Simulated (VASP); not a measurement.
# KBa3 (Fm-3m) in VASP: a series of runs

The runs below take KBa3 through single point, with r2SCAN.

Program: VASP 6.6.1. These are calculated values, not measurements. Logs are shortened: lines on timing, memory, paths and dates and some standing lists are left out, and cuts for length are marked.

## Step 1: The cell of the first run

Symmetry: Fm-3m, No. 225, cubic system. The conventional cell has a = 10.335 Å, b = 10.335 Å, c = 10.335 Å, α = 90.00°, β = 90.00°, γ = 90.00°. K (site symmetry m-3m) has 14 Ba at 4.48 to 5.17 Å within 5.9 Å. Within 5.9 Å of Ba (site symmetry m-3m) lie 8 Ba at 4.48 Å and 6 K at 5.17 Å. Within 5.9 Å of Ba (site symmetry -43m) lie 4 K at 4.48 Å and 10 Ba at 4.48 to 5.17 Å.

## Step 2: Single point, r2SCAN

POSCAR

```
KBa3
1.0
    0.0000000000      5.1676761837      5.1676761837
    5.1676761837      0.0000000000      5.1676761837
    5.1676761837      5.1676761837      0.0000000000
K Ba
1 3
Direct
    0.0000000000      0.0000000000      0.0000000000
    0.5000000000      0.5000000000      0.5000000000
    0.2500000000      0.2500000000      0.2500000000
    0.7500000000      0.7500000000      0.7500000000
```

INCAR.step1

```
PREC     = Accurate       # precision mode
ENCUT    = 520            # plane-wave cutoff, eV
ISMEAR   = 1              # smearing method
SIGMA    = 0.1            # smearing width, eV
LREAL    = F              # projectors in reciprocal space
LASPH    = T              # aspherical terms in the spheres
NELM     = 100            # most SCF steps
NBANDS   = 28             # bands
GGA      = PE             # functional
ALGO     = Normal         # electronic algorithm
EDIFF    = 1E-4           # SCF threshold, eV
LWAVE    = T              # write WAVECAR
LCHARG   = F              # write CHGCAR
```

INCAR.step2

```
PREC     = Accurate       # precision mode
ENCUT    = 520            # plane-wave cutoff, eV
EDIFF    = 1E-7           # SCF threshold, eV
ISMEAR   = 1              # smearing method
SIGMA    = 0.1            # smearing width, eV
LREAL    = F              # projectors in reciprocal space
LASPH    = T              # aspherical terms in the spheres
NELM     = 100            # most SCF steps
ALGO     = Normal         # electronic algorithm
ISIF     = 2              # what is computed and relaxed
LWAVE    = F              # write WAVECAR
LCHARG   = T              # write CHGCAR
METAGGA  = R2SCAN         # meta-GGA
LMIXTAU  = T            
LELF     = T              # ELF
LVHAR    = T            
NBANDS   = 28             # bands
ISTART   = 1
```

KPOINTS

```
regular mesh
0
Gamma
  4 4 4
```

Potentials or basis: VASP PAW PBE potentials, release 64 (K_sv, Ba_sv).

On the command line:

```bash
$ cat potpaw_PBE.64/K_sv/POTCAR potpaw_PBE.64/Ba_sv/POTCAR > POTCAR
$ cp INCAR.step1 INCAR
$ mpirun -np 1 vasp_std > vasp.out
$ cp INCAR.step2 INCAR
$ mpirun -np 1 vasp_std > vasp.out
```

OUTCAR:

```text
PREC = Accurate
   ENCUT = 520
   EDIFF = 1E-7
   ISMEAR = 1
   LREAL = F
   LASPH = T
   NELM = 100
   ISIF = 2
   METAGGA = R2SCAN
   ISTART = 1

 ion  position               nearest neighbor table
   1  0.000  0.000  0.000-
   2  0.500  0.500  0.500-   3 4.48   4 4.48   3 4.48   3 4.48   3 4.48   4 4.48   4 4.48   4 4.48

   3  0.250  0.250  0.250-   2 4.48   2 4.48   2 4.48   2 4.48
   4  0.750  0.750  0.750-   2 4.48   2 4.48   2 4.48   2 4.48

  LATTYP: Found a face centered cubic cell.
 ALAT       =    10.3353523674

  Lattice vectors:

 A1 = (   0.0000000000,   5.1676761837,   5.1676761837)
 A2 = (   5.1676761837,   0.0000000000,   5.1676761837)
 A3 = (   5.1676761837,   5.1676761837,   0.0000000000)

Analysis of symmetry for initial positions (statically):
=====================================================================
 Subroutine PRICEL returns:
 Original cell was already a primitive cell.

 Routine SETGRP: Setting up the symmetry group for a
 face centered cubic supercell.

 Subroutine GETGRP returns: Found 48 space group operations
 (whereof 48 operations were pure point group operations)
 out of a pool of 48 trial point group operations.

The static configuration has the point symmetry O_h .

Analysis of symmetry for dynamics (positions and initial velocities):
=====================================================================
 Subroutine PRICEL returns:
 Original cell was already a primitive cell.

 Routine SETGRP: Setting up the symmetry group for a
 face centered cubic supercell.

 Subroutine GETGRP returns: Found 48 space group operations
 (whereof 48 operations were pure point group operations)
 out of a pool of 48 trial point group operations.

The dynamic configuration has the point symmetry O_h .

 Subroutine INISYM returns: Found 48 space group operations
 (whereof 48 operations are pure point group operations),
 and found     1 'primitive' translations

----------------------------------------------------------------------------------------

                                     Primitive cell

  volume of cell :     276.0043

  direct lattice vectors                    reciprocal lattice vectors
     0.000000000  5.167676184  5.167676184    -0.096755288  0.096755288  0.096755288
     5.167676184  0.000000000  5.167676184     0.096755288 -0.096755288  0.096755288
     5.167676184  5.167676184  0.000000000     0.096755288  0.096755288 -0.096755288

  length of vectors
     7.308197745  7.308197745  7.308197745     0.167585076  0.167585076  0.167585076

  position of ions in fractional coordinates (direct lattice)
     0.000000000  0.000000000  0.000000000
     0.500000000  0.500000000  0.500000000
     0.250000000  0.250000000  0.250000000
     0.750000000  0.750000000  0.750000000

  ion indices of the primitive-cell ions
   primitive index   ion index
                 1           1
                 2           2
                 3           3
                 4           4

----------------------------------------------------------------------------------------

 KPOINTS: regular mesh

Automatic generation of k-mesh.
 Grid dimensions read from file:
 generate k-points for:    4    4    4

 Generating k-lattice:

  Cartesian coordinates                     Fractional coordinates (reciprocal lattice)
    -0.024188822  0.024188822  0.024188822     0.250000000  0.000000000  0.000000000
     0.024188822 -0.024188822  0.024188822     0.000000000  0.250000000  0.000000000
     0.024188822  0.024188822 -0.024188822     0.000000000  0.000000000  0.250000000

  Length of vectors
     0.041896269  0.041896269  0.041896269

  Shift w.r.t. Gamma in fractional coordinates (k-lattice)
     0.000000000  0.000000000  0.000000000

 Subroutine IBZKPT returns following result:
 ===========================================

 Found      8 irreducible k-points:

 Following reciprocal coordinates:
            Coordinates               Weight
  0.000000  0.000000  0.000000      1.000000
  0.250000  0.000000  0.000000      8.000000
  0.500000  0.000000  0.000000      4.000000
  0.250000  0.250000  0.000000      6.000000
  0.500000  0.250000  0.000000     24.000000
 -0.250000  0.250000  0.000000     12.000000
  0.500000  0.500000  0.000000      3.000000
 -0.250000  0.500000  0.250000      6.000000
   k-points           NKPTS =      8   k-points in BZ     NKDIM =      8   number of bands    NBANDS=     28
   number of dos      NEDOS =    301   number of ions     NIONS =      4
   total plane-waves  NPLWV = 157464
   dimension x,y,z NGX =    54 NGY =   54 NGZ =   54
   dimension x,y,z NGXF=   108 NGYF=  108 NGZF=  108
   ions per type =               1   3
   NGX,Y,Z   is equivalent  to a cutoff of  12.28, 12.28, 12.28 a.u.
   NGXF,Y,Z  is equivalent  to a cutoff of  24.57, 24.57, 24.57 a.u.
 SYSTEM =  unknown system
   PREC   = accura    normal or accurate (medium, high low for compatibility)
   ISTART =      1    job   : 0-new  1-cont  2-samecut
   ICHARG =      0    charge: 1-file 2-atom 10-const
   ISPIN  =      1    spin polarized calculation?
   LNONCOLLINEAR =      F non collinear calculations
   LSORBIT =      F    spin-orbit coupling
   LASPH  =      T    aspherical Exc in radial PAW
   ENCUT  =  520.0 eV  38.22 Ry    6.18 a.u.  13.59 13.59 13.59*2*pi/ulx,y,z
   NELM   =    100;   NELMIN=  2; NELMDL=  0     # of ELM steps
   EDIFF  = 0.1E-06   stopping-criterion for ELM
   LREAL  =      F    real-space projection
   EDIFFG = 0.1E-05   stopping-criterion for IOM
   NSW    =      0    number of steps for IOM
   IBRION =     -1    ionic relax: 0-MD 1-quasi-New 2-CG
   NFREE  =      0    steps in history (QN), initial steepest desc. (CG)
   ISIF   =      2    stress and relaxation
   ISYM   =      2    0-nonsym 1-usesym 2-fastsym
   POTIM  = 0.5000    time-step for ionic-motion
   TEBEG  =    0.0;   TEEND  =   0.0 temperature during run
   PSTRESS=    0.0 pullay stress
   NELECT =      39.0000    total number of electrons
   NUPDOWN=      -1.0000    fix difference up-down
   EMIN   =  10.00;   EMAX   =-10.00  energy-range for DOS
   EFERMI =   0.00;   METHOD = LEGACY
   ISMEAR =     1;   SIGMA  =   0.10  broadening in eV -4-tet -1-fermi 0-gaus
   EFERMI_NEDOS =   21; number of points for ismear=-14 and -15
   IALGO  =     38    algorithm
   IMIX   =      4    mixing-type and parameters
     AMIX     =   0.40;   BMIX     =  1.00
     AMIX_MAG =   1.60;   BMIX_MAG =  1.00
  volume/ion in A,a.u.               =      69.00       465.64
  Fermi-wavevector in a.u.,A,eV,Ry     =   0.852690  1.611350  9.892523  0.727080
  Thomas-Fermi vector in A             =   1.969017
   LORBIT       =      0    0 simple, 1 ext, 2 COOP (PROOUT), +10 PAW based schemes
   METAGGA = R2SCAN    functional components
   LHFCALC =     F    Hartree Fock is set to
   AEXX    =    0.0000 exact exchange contribution
   IVDW    =     0    specifies the selected vdW correction
   LEPSILON=     F    determine dielectric tensor
   LRPA    =     F    only Hartree local field effects (RPA)
 non-spin polarized calculation
 Methfessel and Paxton  Order N= 1 SIGMA  =   0.10
  energy-cutoff  :      520.00
  volume of cell :      276.00
 maximum number of plane-waves:      7456
   NGX = 27   NGY = 27   NGZ = 27

 number of electron      38.9999998 magnetization

 Free energy of the ion-electron system (eV)
  ---------------------------------------------------
  ext. energy  EPLUGINS =         0.00000000
  ---------------------------------------------------
  free energy    TOTEN  =       -84.82463958 eV

  energy without entropy =      -84.81738607  energy(sigma->0) =      -84.82222174

 E-fermi :   1.0509     XC(G=0):  -7.2058

 val. band max:        1.0340923443   @ k =   0.2500   0.0000   0.0000
 cond. band min:       1.0672419379   @ k =   0.2500   0.2500   0.0000
 fundamental gap:      0.0331495937
 Fermi energy:         1.0509082932

 k-point     1 :       0.0000    0.0000    0.0000
  band No.  band energies     occupation
      1     -31.6672      2.00000
      2     -29.2587      2.00000
      3     -29.2479      2.00000
      4     -29.1748      2.00000
      5     -14.3977      2.00000
      6     -14.3977      2.00000
[... 20 lines left out ...]
     27       3.6809      0.00000
     28       3.6809      0.00000

 k-point     2 :       0.2500    0.0000    0.0000
  band No.  band energies     occupation
      1     -31.6672      2.00000
      2     -29.2562      2.00000
      3     -29.2488      2.00000
      4     -29.1764      2.00000
      5     -14.3989      2.00000
      6     -14.3989      2.00000
[... 20 lines left out ...]
     27       3.2325      0.00000
     28       3.2819      0.00000

 k-point     3 :       0.5000    0.0000    0.0000
  band No.  band energies     occupation
      1     -31.6672      2.00000
      2     -29.2523      2.00000
      3     -29.2510      2.00000
      4     -29.1782      2.00000
      5     -14.4001      2.00000
      6     -14.4001      2.00000
[... 20 lines left out ...]
     27       2.6836     -0.00000
     28       2.6836     -0.00000

 k-point     4 :       0.2500    0.2500    0.0000
  band No.  band energies     occupation
      1     -31.6672      2.00000
      2     -29.2555      2.00000
      3     -29.2490      2.00000
      4     -29.1770      2.00000
      5     -14.4014      2.00000
      6     -14.4014      2.00000
[... 20 lines left out ...]
     27       3.2636      0.00000
     28       3.6187      0.00000

 k-point     5 :       0.5000    0.2500    0.0000
  band No.  band energies     occupation
      1     -31.6672      2.00000
      2     -29.2523      2.00000
      3     -29.2504      2.00000
      4     -29.1788      2.00000
      5     -14.4030      2.00000
      6     -14.4017      2.00000
[... 20 lines left out ...]
     27       2.7340     -0.00000
     28       3.1160      0.00000

 k-point     6 :      -0.2500    0.2500    0.0000
  band No.  band energies     occupation
      1     -31.6672      2.00000
      2     -29.2533      2.00000
      3     -29.2500      2.00000
      4     -29.1782      2.00000
      5     -14.4006      2.00000
      6     -14.4003      2.00000
[... 20 lines left out ...]
     27       2.8640     -0.00000
     28       3.2237      0.00000

 k-point     7 :       0.5000    0.5000    0.0000
  band No.  band energies     occupation
      1     -31.6672      2.00000
      2     -29.2521      2.00000
      3     -29.2500      2.00000
      4     -29.1795      2.00000
      5     -14.4060      2.00000
      6     -14.4060      2.00000
[... 20 lines left out ...]
     27       2.9384     -0.00000
     28       2.9384     -0.00000

 k-point     8 :      -0.2500    0.5000    0.2500
  band No.  band energies     occupation
      1     -31.6672      2.00000
      2     -29.2510      2.00000
      3     -29.2510      2.00000
      4     -29.1795      2.00000
      5     -14.4035      2.00000
      6     -14.3998      2.00000
[... 20 lines left out ...]
     27       2.5676     -0.00000
     28       3.2780      0.00000

------------------------ aborting loop because EDIFF is reached ----------------------------------------

  FORCE on cell =-STRESS in cart. coord.  units (eV):
  Direction    XX          YY          ZZ          XY          YZ          ZX
  --------------------------------------------------------------------------------------
  -------------------------------------------------------------------------------------
  Total        0.1569893      0.1569893      0.1569893      0.0000000     -0.0000000      0.0000000
  in kB        0.9113069      0.9113069      0.9113069      0.0000000     -0.0000000      0.0000000
  external PRESSURE =       0.9113069 kB  Pullay stress =       0.0000000 kB

 VOLUME and BASIS-vectors are now :
 -----------------------------------------------------------------------------
  energy-cutoff  :      520.00
  volume of cell :      276.00
      direct lattice vectors                 reciprocal lattice vectors
     0.000000000  5.167676184  5.167676184    -0.096755288  0.096755288  0.096755288
     5.167676184  0.000000000  5.167676184     0.096755288 -0.096755288  0.096755288
     5.167676184  5.167676184  0.000000000     0.096755288  0.096755288 -0.096755288

 POSITION                                       TOTAL-FORCE (eV/Angst)
 -----------------------------------------------------------------------------------
      0.00000      0.00000      0.00000         0.000000      0.000000      0.000000
      5.16768      5.16768      5.16768         0.000000      0.000000      0.000000
      2.58384      2.58384      2.58384        -0.000000     -0.000000     -0.000000
      7.75151      7.75151      7.75151         0.000000      0.000000      0.000000
 -----------------------------------------------------------------------------------
    total drift:                                0.000000      0.000000     -0.000000

  FREE ENERGIE OF THE ION-ELECTRON SYSTEM (eV)
  ---------------------------------------------------
  free  energy   TOTEN  =       -84.8246395798 eV

  energy  without entropy=      -84.8173860745  energy(sigma->0) =      -84.82222174
```

It took 13 min on 1 thread of Intel Xeon 8259CL, shared host; peak memory 0.45 GiB.

Results:

| Quantity | Value |
| --- | --- |
| Free energy | -84.8246 eV |
| Pressure | 0.1 GPa |
| Band gap on the k mesh | zero (an odd number of electrons rules out a gap without spin polarisation) |

Caveat: the PAW data sets were made with another functional, which shifts forces and pressure a little; spin-orbit coupling is left out, which moves the levels of the heavy elements.

## Step 3: Single point, r2SCAN

This run uses another cell than the first one, of 70.05 Å³/atom.

POSCAR

```
KBa3
1.0
    0.0000000000      5.1937760011      5.1937760011
    5.1937760011      0.0000000000      5.1937760011
    5.1937760011      5.1937760011      0.0000000000
K Ba
1 3
Direct
    0.0000000000      0.0000000000      0.0000000000
    0.5000000000      0.5000000000      0.5000000000
    0.2500000000      0.2500000000      0.2500000000
    0.7500000000      0.7500000000      0.7500000000
```

INCAR.step1

```
ALGO = Normal ; EDIFF = 1E-4
ENCUT = 520 ; GGA = PE
ISMEAR = 1 ; LASPH = True
LCHARG = False ; LREAL = False
LWAVE = True ; NBANDS = 28
NELM = 80 ; PREC = Accurate
SIGMA = 0.1
```

INCAR.step2

```
ALGO = Normal ; EDIFF = 1E-6
ENCUT = 520 ; ISIF = 2
ISMEAR = 1 ; ISTART = 1
LASPH = True ; LCHARG = False
LMIXTAU = True ; LREAL = False
LWAVE = False ; METAGGA = R2SCAN
NBANDS = 28 ; NELM = 80
PREC = Accurate ; SIGMA = 0.1
```

KPOINTS

```
k-points
0
Gamma
  4 4 4
```

Potentials or basis: VASP PAW PBE potentials, release 64 (K_sv, Ba_sv).

On the command line:

```bash
$ cat potpaw_PBE.64/K_sv/POTCAR potpaw_PBE.64/Ba_sv/POTCAR > POTCAR
$ cp INCAR.step1 INCAR
$ mpirun -np 1 vasp_std > vasp.out
$ cp INCAR.step2 INCAR
$ mpirun -np 1 vasp_std > vasp.out
```

It took 11 min on 1 thread of Intel Xeon 8259CL, shared host; peak memory 0.49 GiB.

It converged, with:

* Free energy: -84.8258 eV
* Pressure: 0.0 GPa
* Band gap on the k mesh: zero (an odd number of electrons rules out a gap without spin polarisation)

Levels at points of the mesh, in eV from the Fermi level:
```csv
k point,band 16,band 17,band 18,band 19,band 20,band 21,band 22,band 23
"(0.00, 0.00, 0.00)",-14.94,-2.73,-0.14,-0.14,0.38,0.38,0.38,0.78
"(0.50, 0.00, 0.00)",-14.93,-1.51,-1.21,0.15,0.15,0.54,0.65,0.65
"(0.50, 0.50, 0.00)",-14.92,-1.13,-0.88,-0.61,-0.55,0.82,0.84,0.84
```

Caveat: the PAW data sets were made with another functional, which shifts forces and pressure a little; spin-orbit coupling is left out, which moves the levels of the heavy elements.

(Part 1 of 2 ends here.)
